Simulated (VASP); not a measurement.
An input for the unnamed code (written as the equivalent of a VASP run, and not itself run):

Unnamed-code input:
```yaml
crystal:
  lattice:
    - [0.0000000, 1.9776424, 2.0600442]
    - [2.0600442, 0.0000000, 2.0600442]
    - [2.0600442, 1.9776424, 0.0000000]
  atoms:
    - { symbol: V, position: [0.0000000, 0.0000000, 0.0000000] }
    - { symbol: N, position: [0.5000000, 0.5000000, 0.5000000] }
kpoints:
  mp_grid: { grid: [14, 14, 14] }
hamiltonian:
  xc: pbe
  pseudopotentials: { kind: paw }
scf:
  occupations: { method: methfessel_paxton, width: 0.1 }
  max_iter: 100
output: { forces: true, stress: true, eigenvalues: true }
```

Task: Translate this input to VASP (INCAR, KPOINTS, POSCAR, choice of POTCAR).

Result: This is not unique; one that fits is 
KPOINTS:
```
Automatic mesh
0
Gamma
14 14 14
0 0 0
```

**POSCAR**
```
VN
1
    0.0000000000     1.9776424103     2.0600441774
    2.0600441774     0.0000000000     2.0600441774
    2.0600441774     1.9776424103     0.0000000000
V N
1 1
Direct
  0.0000000000   0.0000000000   0.0000000000
  0.5000000000   0.5000000000   0.5000000000
```

INCAR:
```
SYSTEM = VN
PREC = Accurate; ENCUT = 600; LREAL = .FALSE.
LASPH = .TRUE.
EDIFF = 1E-7; NELM = 100; ALGO = Normal
LMAXMIX = 4
ISMEAR = 1; SIGMA = 0.1
GGA = PE
ISIF = 2
LWAVE = .FALSE.; LCHARG = .FALSE.
```

POTCAR, in this order: V_sv N (PBE.64 set). Program: vasp_std.

Limits of the translation: each code has its own PAW files, so the cut-off isn't converted (ENCUT is set for VASP's; basis.ecutwfc is left out, and the unnamed code then takes the one that its files recommend); the unnamed code stops its SCF on the density residual and VASP on the energy change (EDIFF).

The compound is VN in the rock salt structure, which distorts at low temperature. This cell was strained or had an atom moved on purpose.
